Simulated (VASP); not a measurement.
# 1T-HfTe2 monolayer and its bilayer, part 2 of 5

What are the lattice, gap and band positions of 1T-HfTe2 monolayer, and what does a second sheet change?

VASP 6.6.1, plane waves and PAW; the level of theory is named at each step.

So far. Step 2 (Relaxing the monolayer): The run ended after 6 ionic steps, 0.018 eV below its first step, once forces and stress met EDIFFG = -0.015.

## 3. A second relaxation

Level of this step: optB86b-vdW; plane waves and PAW (Hf, Te) (VASP).

The plane waves were chosen for the start cell, so the relaxation is repeated from its end.

The input, INCAR:

```
SYSTEM = HfTe2
PREC = Normal
ENCUT = 350
EDIFF = 1E-06
NELM = 120
ISMEAR = 0
SIGMA = 0.03
LREAL = .FALSE.
ALGO = Normal
GGA = MK
AGGAC = 0
LUSE_VDW = .TRUE.
PARAM1 = 0.1234
PARAM2 = 1
LASPH = .TRUE.
NBANDS = 14
LORBIT = 11
LWAVE = .FALSE.
LCHARG = .FALSE.
KPAR = 4
IBRION = 2
NSW = 30
ISIF = 3
EDIFFG = -0.015
POTIM = 0.4
IDIPOL = 3
LDIPOL = .TRUE.
DIPOL = 0.5 0.5 0.5
LATTICE_CONSTRAINTS = .TRUE. .TRUE. .FALSE.
```

The input, POSCAR:

```
HfTe2
1.0
    3.9286844740      0.0000000000      0.0000000000
   -1.9643422370      3.4023405580      0.0000000000
    0.0000000000      0.0000000000     22.0000000000
Hf Te
1 2
Direct
    0.0000000000      0.0000000000      0.5000000000
    0.3333333333      0.6666666667      0.4193408018
    0.6666666667      0.3333333333      0.5806591982
```

The input, KPOINTS:

```
Automatic mesh
0
Gamma
9 9 1
0 0 0
```

PAW data sets: Hf and Te (PBE family, release 64).

Started as:

```console
$ mpirun -np 4 vasp_std
```

The program printed:

```text
[banner, memory and clock lines left out]
running    4 mpi-ranks, on    1 nodes
 distrk:  each k-point on    1 cores,    4 groups
 distr:  one band on    1 cores,    1 groups

 POSCAR found type information on POSCAR HfTe
 POSCAR found :  2 types and       3 ions
 [... a notice as in an earlier step ...]

 [... a notice as in an earlier step ...]

 LDA part: xc-table for (Slater+PW92), standard interpolation
 POSCAR, INCAR and KPOINTS ok, starting setup
 FFT: planning ... GRIDC
 FFT: planning ... GRID_SOFT
 FFT: planning ... GRID
 WAVECAR not read
 entering main loop
       N       E                     dE             d eps       ncg     rms          rms(c)
DAV:   1     0.841399014405E+02    0.84140E+02   -0.36713E+03   336   0.573E+02
DAV:   2    -0.443563963232E+01   -0.88576E+02   -0.82280E+02   586   0.111E+02
DAV:   3    -0.136810270641E+02   -0.92454E+01   -0.91055E+01   474   0.439E+01
DAV:   4    -0.139704553954E+02   -0.28943E+00   -0.28826E+00   460   0.952E+00
DAV:   5    -0.139825439932E+02   -0.12089E-01   -0.12084E-01   520   0.204E+00    0.109E+01
DAV:   6    -0.130953229065E+02    0.88722E+00   -0.15801E+00   420   0.626E+00    0.663E+00
DAV:   7    -0.129735708955E+02    0.12175E+00   -0.55596E-01   420   0.403E+00    0.132E+00
DAV:   8    -0.129689664179E+02    0.46045E-02   -0.41550E-02   468   0.111E+00    0.674E-01
DAV:   9    -0.129663800183E+02    0.25864E-02   -0.56941E-03   462   0.422E-01    0.311E-01
DAV:  10    -0.129648722117E+02    0.15078E-02   -0.14286E-03   456   0.201E-01    0.675E-02
DAV:  11    -0.129640350801E+02    0.83713E-03   -0.74842E-04   456   0.128E-01    0.756E-02
DAV:  12    -0.129636411366E+02    0.39394E-03   -0.78426E-05   480   0.410E-02    0.321E-02
DAV:  13    -0.129629136159E+02    0.72752E-03   -0.30053E-04   408   0.631E-02    0.221E-02
DAV:  14    -0.129627842305E+02    0.12939E-03   -0.35044E-05   384   0.324E-02    0.168E-02
DAV:  15    -0.129626311297E+02    0.15310E-03   -0.69170E-05   336   0.476E-02    0.105E-02
DAV:  16    -0.129626358599E+02   -0.47302E-05   -0.69813E-05   336   0.428E-02    0.342E-03
DAV:  17    -0.129626546886E+02   -0.18829E-04   -0.97014E-06   390   0.149E-02    0.133E-03
DAV:  18    -0.129626842682E+02   -0.29580E-04   -0.48930E-06   366   0.775E-03    0.154E-03
DAV:  19    -0.129626901179E+02   -0.58497E-05   -0.37553E-07   326   0.248E-03    0.830E-04
DAV:  20    -0.129626913942E+02   -0.12763E-05   -0.38348E-07   332   0.215E-03    0.247E-04
DAV:  21    -0.129626910299E+02    0.36423E-06   -0.19789E-07   304   0.132E-03
   1 F= -.12962691E+02 E0= -.12962120E+02  d E =-.129627E+02
 curvature:   0.00 expect dE= 0.000E+00 dE for cont linesearch  0.000E+00
 trial: gam= 0.00000 g(F)=  0.146E-04 g(S)=  0.120E-05 ort = 0.000E+00 (trialstep = 0.100E+01)
 search vector abs. value=  0.158E-04
 reached required accuracy - stopping structural energy minimisation
```

Elapsed: 1.9 min, on 4 MPI ranks of Intel Xeon Platinum 8488C (Sapphire Rapids), shared host; peak memory 1.6 GiB.

Parts of OUTCAR (step 3):

```text
  LATTYP: Found a hexagonal cell.
 ALAT       =     3.9286844740
 C/A-ratio  =     5.5998388635

The static configuration has the point symmetry D_3d.

 Found     12 irreducible k-points:

   ENCUT  =  350.0 eV  25.72 Ry    5.07 a.u.   5.99  5.99 33.56*2*pi/ulx,y,z

   NELECT =      16.0000    total number of electrons

 E-fermi :  -1.7230

 k-point     1 :       0.0000    0.0000    0.0000
  band No.  band energies     occupation
    ...
      2     -12.7314      2.00000
      3      -6.2198      2.00000
      4      -3.7205      2.00000
      5      -3.7205      2.00000
      6      -3.1886      2.00000
      7      -1.2772      0.00000
      8      -1.2772      0.00000
      9      -0.7909      0.00000
     10      -0.7909      0.00000
     11      -0.7527      0.00000
    ...

 k-point     2 :       0.1111    0.0000    0.0000
  band No.  band energies     occupation
    ...
      4      -4.2356      2.00000
      5      -3.6835      2.00000
      6      -2.8458      2.00000
      7      -2.4785      2.00000
      8      -1.8556      2.00000
      9      -0.8815      0.00000
     10      -0.2194      0.00000
     11      -0.2108      0.00000
     12       1.7333      0.00000
     13       2.1736      0.00000
    ...

Total vdW correction in eV:      3.7994486

  Total       -0.0068270     -0.0068270     -0.0699492     -0.0000000      0.0000000      0.0000000
  in kB       -0.0371959     -0.0371959     -0.3811058     -0.0000000      0.0000000      0.0000000
  external PRESSURE =      -0.1518325 kB  Pullay stress =       0.0000000 kB

 POSITION                                       TOTAL-FORCE (eV/Angst)
 -----------------------------------------------------------------------------------
      0.00000      0.00000     11.00000         0.000000      0.000000      0.000000
     -0.00000      2.26823      9.22550         0.000000     -0.000000      0.013765
      1.96434      1.13411     12.77450        -0.000000      0.000000     -0.013765
 -----------------------------------------------------------------------------------
    total drift:                               -0.000000     -0.000000      0.000000

  FREE ENERGIE OF THE ION-ELECTRON SYSTEM (eV)
  ---------------------------------------------------
  free  energy   TOTEN  =       -12.9626910299 eV

  energy  without entropy=      -12.9615483461  energy(sigma->0) =      -12.96211969

Total vdW correction in eV:      3.7994447

 vacuum level on the upper side and lower side of the slab         2.612         2.612

 total charge
# of ion       s       p       d       tot
------------------------------------------
    1        0.465   0.509   1.880   2.855
    2        1.373   2.054   0.031   3.459
    3        1.373   2.054   0.031   3.459
--------------------------------------------------
tot          3.212   4.618   1.942   9.772

[... 6 parts as in an earlier step ...]

[... 7 further parts left out ...]
```

CONTCAR:

```
HfTe2
   1.00000000000000
     3.9286844740000002    0.0000000000000000    0.0000000000000000
    -1.9643422370000001    3.4023405580000001    0.0000000000000000
     0.0000000000000000    0.0000000000000000   22.0000000000000000
  Hf              Te
     1     2
Direct
     0.0000000000000000    0.0000000000000000    0.5000000000000000
     0.3333333332999970    0.6666666667000030    0.4193408017999971
     0.6666666667000030    0.3333333332999970    0.5806591982000029
```

Little changed from the start: no atom moved by 0.005 Å and no cell edge by 0.1 %.

Numbers from this step:

* electronic cycles: 21
* Fermi energy: -1.723 eV

The start already met the threshold, so nothing moved.

## 4. Potential and states of the slab

A static run writes the electrostatic potential without exchange and correlation (LVHAR), which is flat in the vacuum and gives the level to count from. The dipole correction cancels the field that unlike faces would set up across the vacuum.

The input, INCAR:

```
SYSTEM = HfTe2
PREC = Normal
ENCUT = 350
EDIFF = 1E-06
NELM = 120
ISMEAR = 0
SIGMA = 0.03
LREAL = .FALSE.
ALGO = Fast
GGA = MK
AGGAC = 0
LUSE_VDW = .TRUE.
PARAM1 = 0.1234
PARAM2 = 1
LASPH = .TRUE.
NBANDS = 14
LORBIT = 11
LWAVE = .FALSE.
LCHARG = .TRUE.
IDIPOL = 3
LDIPOL = .TRUE.
DIPOL = 0.5 0.5 0.5
LVHAR = .TRUE.
LVACPOTAV = .TRUE.
NEDOS = 1500
LELF = .TRUE.
```

POSCAR is that of step 3.

KPOINTS is that of step 3.

The input, KPOINTS_OPT:

```
Line mode
14
Line-mode
Reciprocal
  0.00000000   0.00000000   0.00000000 GAMMA
  0.50000000   0.00000000   0.00000000 M

  0.50000000   0.00000000   0.00000000 M
  0.33333333   0.33333333   0.00000000 K

  0.33333333   0.33333333   0.00000000 K
  0.00000000   0.00000000   0.00000000 GAMMA
```

Started as:

```console
$ mpirun -np 4 vasp_std
```

The program printed:

```text
[banner, memory and clock lines left out]
running    4 mpi-ranks, on    1 nodes
 distrk:  each k-point on    4 cores,    1 groups
 distr:  one band on    1 cores,    4 groups

 POSCAR found type information on POSCAR HfTe
 POSCAR found :  2 types and       3 ions
 [... a notice as in an earlier step ...]

 [... a notice as in an earlier step ...]

 LDA part: xc-table for (Slater+PW92), standard interpolation
|                                                                             |
|           W    W    AA    RRRRR   N    N  II  N    N   GGGG   !!!           |
|           W    W   A  A   R    R  NN   N  II  NN   N  G    G  !!!           |
|           W    W  A    A  R    R  N N  N  II  N N  N  G       !!!           |
|           W WW W  AAAAAA  RRRRR   N  N N  II  N  N N  G  GGG   !            |
|           WW  WW  A    A  R   R   N   NN  II  N   NN  G    G                |
|           W    W  A    A  R    R  N    N  II  N    N   GGGG   !!!           |
|                                                                             |
|     The number of bands has been changed from the values supplied in        |
|     The orbitals not found in the WAVECAR file will be initialized with     |
|     random numbers, which is usually adequate. For correlated               |
|     calculations, however, you should redo the groundstate calculation.     |
|     I found NBANDS = 14. Now, NBANDS = 16.                                  |
|                                                                             |

 POSCAR, INCAR and KPOINTS ok, starting setup
 FFT: planning ... GRIDC
 FFT: planning ... GRID_SOFT
 FFT: planning ... GRID
 WAVECAR not read
 entering main loop
       N       E                     dE             d eps       ncg     rms          rms(c)
DAV:   1     0.759536678696E+02    0.75954E+02   -0.36566E+03   384   0.498E+02
DAV:   2    -0.595236696905E+01   -0.81906E+02   -0.73464E+02   624   0.106E+02
DAV:   3    -0.137294094507E+02   -0.77770E+01   -0.76752E+01   536   0.372E+01
DAV:   4    -0.139772488163E+02   -0.24784E+00   -0.24739E+00   584   0.795E+00
DAV:   5    -0.139827719970E+02   -0.55232E-02   -0.55228E-02   616   0.119E+00    0.109E+01
RMM:   6    -0.130889700306E+02    0.89380E+00   -0.12157E+00   422   0.424E+00    0.601E+00
RMM:   7    -0.129737680806E+02    0.11520E+00   -0.58757E-01   438   0.304E+00    0.127E+00
RMM:   8    -0.129673709222E+02    0.63972E-02   -0.46464E-02   483   0.104E+00    0.544E-01
RMM:   9    -0.129654603304E+02    0.19106E-02   -0.92841E-03   488   0.498E-01    0.137E-01
RMM:  10    -0.129646752992E+02    0.78503E-03   -0.43577E-03   488   0.324E-01    0.100E-01
RMM:  11    -0.129635445910E+02    0.11307E-02   -0.14218E-03   516   0.168E-01    0.572E-02
RMM:  12    -0.129630218919E+02    0.52270E-03   -0.47104E-04   527   0.880E-02    0.275E-02
RMM:  13    -0.129629125965E+02    0.10930E-03   -0.91975E-05   542   0.436E-02    0.190E-02
RMM:  14    -0.129626579478E+02    0.25465E-03   -0.91640E-05   509   0.472E-02    0.175E-02
RMM:  15    -0.129626610297E+02   -0.30820E-05   -0.10942E-05   488   0.144E-02    0.105E-02
RMM:  16    -0.129626258324E+02    0.35197E-04   -0.50684E-05   484   0.376E-02    0.620E-03
RMM:  17    -0.129626505976E+02   -0.24765E-04   -0.43315E-05   513   0.225E-02    0.468E-03
RMM:  18    -0.129626757501E+02   -0.25152E-04   -0.83254E-06   473   0.889E-03    0.210E-03
RMM:  19    -0.129626892955E+02   -0.13545E-04   -0.17523E-06   417   0.448E-03    0.100E-03
RMM:  20    -0.129626910606E+02   -0.17651E-05   -0.43324E-07   347   0.227E-03    0.123E-03
RMM:  21    -0.129626913428E+02   -0.28218E-06   -0.13605E-07   317   0.164E-03
|                                                                             |
|           W    W    AA    RRRRR   N    N  II  N    N   GGGG   !!!           |
|           W    W   A  A   R    R  NN   N  II  NN   N  G    G  !!!           |
|           W    W  A    A  R    R  N N  N  II  N N  N  G       !!!           |
|           W WW W  AAAAAA  RRRRR   N  N N  II  N  N N  G  GGG   !            |
|           WW  WW  A    A  R   R   N   NN  II  N   NN  G    G                |
|           W    W  A    A  R    R  N    N  II  N    N   GGGG   !!!           |
|                                                                             |
|     Did not find any points to average over, which means that no vacuum     |
|     field-free region was found. Please increase the size of  your cell     |
|     in the dimension of the dipole correction to obtain accurate            |
|     workfunction values.                                                    |
|                                                                             |

   1 F= -.12962691E+02 E0= -.12962120E+02  d E =-.114268E-02
 Start KPOINTS_OPT (optional k-point list driver)
k-point batch [1-12\42]
       N       E                     dE             ncg
DAV:   1    -0.215668635849E+03   -0.19523E+04      384
DAV:   2    -0.107106357820E+04   -0.85539E+03      600
DAV:   3    -0.116691802571E+04   -0.95854E+02      520
DAV:   4    -0.117037178400E+04   -0.34538E+01      568
DAV:   5    -0.117045341061E+04   -0.81627E-01      552
DAV:   6    -0.117045466936E+04   -0.12588E-02      544
DAV:   7    -0.117045470558E+04   -0.36216E-04      592
DAV:   8    -0.117045470638E+04   -0.80445E-06      472
[...]
k-point batch [37-42\42]
       N       E                     dE             ncg
DAV:   1     0.191124455475E+04   -0.37500E+03      192
DAV:   2     0.151099281635E+04   -0.40025E+03      304
DAV:   3     0.146434753880E+04   -0.46645E+02      256
DAV:   4     0.146272445729E+04   -0.16231E+01      256
DAV:   5     0.146267338801E+04   -0.51069E-01      280
DAV:   6     0.146267274609E+04   -0.64192E-03      280
DAV:   7     0.146267271923E+04   -0.26863E-04      280
DAV:   8     0.146267271878E+04   -0.44307E-06      240
```

Elapsed: 59 s, on 4 MPI ranks; peak memory 0.92 GiB.

From OUTCAR (step 4):

```text
The static configuration has the point symmetry D_3d.

 Found     12 irreducible k-points:

   k-points           NKPTS =     12   k-points in BZ     NKDIM =     12   number of bands    NBANDS=     16

   NELECT =      16.0000    total number of electrons

 E-fermi :  -1.7229

 k-point     1 :       0.0000    0.0000    0.0000
  band No.  band energies     occupation
    ...
      2     -12.7313      2.00000
      3      -6.2197      2.00000
      4      -3.7205      2.00000
      5      -3.7205      2.00000
      6      -3.1885      2.00000
      7      -1.2771      0.00000
      8      -1.2771      0.00000
      9      -0.7909      0.00000
     10      -0.7909      0.00000
     11      -0.7526      0.00000
    ...

 k-point     2 :       0.1111    0.0000    0.0000
  band No.  band energies     occupation
    ...
      4      -4.2356      2.00000
      5      -3.6835      2.00000
      6      -2.8458      2.00000
      7      -2.4785      2.00000
      8      -1.8555      2.00000
      9      -0.8815      0.00000
     10      -0.2194      0.00000
     11      -0.2107      0.00000
     12       1.7330      0.00000
     13       2.1664      0.00000
    ...

Total vdW correction in eV:      3.7994429

  Total       -0.0073812     -0.0073812     -0.0702831      0.0000000      0.0000000      0.0000000
  in kB       -0.0402154     -0.0402154     -0.3829252      0.0000000      0.0000000      0.0000000
  external PRESSURE =      -0.1544520 kB  Pullay stress =       0.0000000 kB

 POSITION                                       TOTAL-FORCE (eV/Angst)
 -----------------------------------------------------------------------------------
      0.00000      0.00000     11.00000         0.000000      0.000000      0.000000
     -0.00000      2.26823      9.22550         0.000000      0.000000      0.014015
      1.96434      1.13411     12.77450        -0.000000     -0.000000     -0.014015
 -----------------------------------------------------------------------------------
    total drift:                               -0.000000     -0.000000      0.000000

  FREE ENERGIE OF THE ION-ELECTRON SYSTEM (eV)
  ---------------------------------------------------
  free  energy   TOTEN  =       -12.9626913428 eV

  energy  without entropy=      -12.9615486589  energy(sigma->0) =      -12.96212000

Total vdW correction in eV:      3.7994610

 vacuum level on the upper side and lower side of the slab         3.184         3.184

 total charge
# of ion       s       p       d       tot
------------------------------------------
    1        0.465   0.509   1.880   2.855
    2        1.373   2.054   0.031   3.459
    3        1.373   2.054   0.031   3.459
--------------------------------------------------
tot          3.212   4.617   1.942   9.772

[... 9 parts as in an earlier step ...]

[... 4 further parts left out ...]
```

This step gave:

```
vacuum levels                              : 3.184, 3.184 eV
work functions of the upper and lower face : 4.907, 4.907 eV
```

Electronic bands along the path, in eV, zero at the Fermi level; # counts the bands kept:

```csv
point,#3,#4,#5,#6,#7,#8,#9,#10
Γ,-2.00,-1.47,0.45,0.45,0.93,0.93,0.97,3.54
0.46 of the way,-2.41,-1.92,-1.06,-0.73,0.46,1.97,2.04,3.19
M,-2.59,-2.16,-1.82,-0.98,-0.01,2.46,2.56,3.51
0.54 of the way,-2.71,-2.44,-2.24,-1.91,0.99,2.32,2.39,3.49
K,-3.63,-2.50,-2.17,-2.17,1.59,2.07,2.07,3.84
0.46 of the way,-2.93,-2.11,-1.85,-1.15,1.08,1.52,2.54,3.11
Γ,-2.00,-1.47,0.45,0.45,0.93,0.93,0.97,3.54
```

Of the projections kept (Hf, Te), the largest for each band there; the rest of the weight can lie on other orbitals:

```csv
point,#3,#4,#5,#6,#7,#8,#9,#10
Γ,Hf 0.58,Te 0.92,Te 0.95,Te 0.95,Hf 0.95,Hf 0.95,Hf 0.89,Hf 0.50
M,Te 0.55,Hf 0.51,Te 0.83,Te 0.85,Hf 0.84,Hf 0.99,Hf 0.98,Hf 0.74
K,Te 0.61,Te 0.79,Te 0.64,Te 0.64,Hf 0.97,Hf 0.84,Hf 0.84,Hf 0.82
Γ,Hf 0.58,Te 0.92,Te 0.95,Te 0.95,Hf 0.95,Hf 0.95,Hf 0.89,Hf 0.50
```

Zero at the Fermi level. Table of planar average of the electrostatic potential by height:

```csv
height (Å),planar average of the electrostatic potential (eV)
0.0,4.91
0.5,4.91
1.0,4.91
1.5,4.91
2.0,4.91
2.5,4.91
3.0,4.91
3.5,4.91
4.0,4.91
4.5,4.91
5.0,4.91
5.5,4.90
6.0,4.90
6.5,4.88
7.0,4.79
7.5,4.47
8.0,3.17
8.5,-2.76
9.0,-12.4
9.5,-12.6
10.0,-5.36
10.5,-4.63
11.0,-6.07
11.5,-4.63
12.0,-5.36
12.5,-12.6
13.0,-12.4
13.5,-2.76
14.0,3.17
14.5,4.47
15.0,4.79
15.5,4.88
16.0,4.90
16.5,4.90
17.0,4.91
17.5,4.91
18.0,4.91
18.5,4.91
19.0,4.91
19.5,4.91
20.0,4.91
20.5,4.91
21.0,4.91
21.5,4.91
```

Density of states in the PAW spheres, an atom over height of the layer and energy from the Fermi level.

Values in states/eV, 22 rows by 3 columns, each cell a mean:
```
0.08 0.41 0.08
0.10 0.51 0.10
0.01 0.01 0.01
0.37 0.31 0.37
0.45 0.23 0.45
0.73 0.62 0.73
0.78 1.10 0.78
0.83 1.22 0.83
0.60 0.80 0.60
0.26 0.37 0.26
0.50 0.55 0.50
0.39 0.46 0.39
0.27 0.41 0.27
0.19 0.30 0.19
0.07 0.11 0.07
0.00 0.00 0.00
0.00 0.00 0.00
0.00 0.00 0.00
0.00 0.00 0.00
0.00 0.00 0.00
0.00 0.00 0.00
0.00 0.00 0.00
```
Columns: height of the layer (Å) from 9.2 to 12.8; rows upwards: energy from the Fermi level (eV) from -7.9 to 0.5.

Valence density in the ca plane at fractional y = 0.000, with atoms of Hf within 0.2 Å of it. It is the smooth field of the valence electrons, not physical close to the nuclei.

Values in e/Å³, 6 rows by 16 columns, each cell a mean:
```
0.00 0.00 0.00 0.00 0.00 0.01 0.04 0.11 0.19 0.19 0.12 0.05 0.01 0.00 0.00 0.00
0.00 0.00 0.00 0.00 0.00 0.01 0.09 0.21 0.18 0.17 0.21 0.12 0.02 0.00 0.00 0.00
0.00 0.00 0.00 0.00 0.00 0.02 0.16 0.31 0.18 0.15 0.30 0.21 0.03 0.00 0.00 0.00
0.00 0.00 0.00 0.00 0.00 0.02 0.14 0.29 0.18 0.15 0.28 0.19 0.03 0.00 0.00 0.00
0.00 0.00 0.00 0.00 0.00 0.01 0.07 0.17 0.19 0.18 0.18 0.09 0.02 0.00 0.00 0.00
0.00 0.00 0.00 0.00 0.00 0.00 0.03 0.09 0.17 0.18 0.11 0.04 0.01 0.00 0.00 0.00
```
Columns run along c (16.0 Å, from fractional 0.10 to 0.82 of the cell), rows up along a (3.9 Å). Atoms in or near the plane, at fractional coordinates: Hf at (0.50, 0.00).

ELF in the ca plane at fractional y = 0.000, with atoms of Hf within 0.2 Å of it. It is the smooth field of the valence electrons, not physical close to the nuclei.

Ten even steps from '0' (0.00) to '9' (0.82), each cell a mean:
```
00000000000000000011210000001211000000000000
00000000000000001234543200134543210000000000
00000000000000013577886311367887542000000000
00000000000000246899998532589999874200000000
00000000000001357999998643689999986310000000
00000000000001257999998633589999975210000000
00000000000000124688987421478988753100000000
00000000000000001346664200246665321000000000
00000000000000000012321000012321100000000000
00000000000000000001100000000110000000000000
```
Columns run along c (16.0 Å, from fractional 0.10 to 0.82 of the cell), rows up along a (3.9 Å). Atoms in or near the plane, at fractional coordinates: Hf at (0.50, 0.00).

The map of layer states is cut here 0.5 eV above the Fermi level, so it leaves out the states above that.

The vacuum level lies 4.91 eV above the Fermi level at the upper face; both faces agree, as the slab has next to no dipole.

The program found no field-free point at its default tolerance, but its printed level agrees with the flat part of the planar average.

On this mesh the fine structure of the density of states is sampling noise, and high empty states may be cut by the number of bands.

(Part 2 of 5 ends here.)

[Lines on the potential files, build, host, timing and source positions are cut from VASP's logs without a mark.]

[Logs are printed without paths, hosts, clocks, repeated set-up lines and the standing remarks that a program may print on its own settings, such as how far it seeks lower states.]

[Hosts, paths, dates, database ids (printed as entryN), source tags and the programs' standing remarks are cut or masked in the printed files.]

[Runs that stopped without an error message from VASP are left out.]

[In band tables of VASP the shares of atoms and orbitals are scaled to a sum of 1 inside the atoms' spheres.]
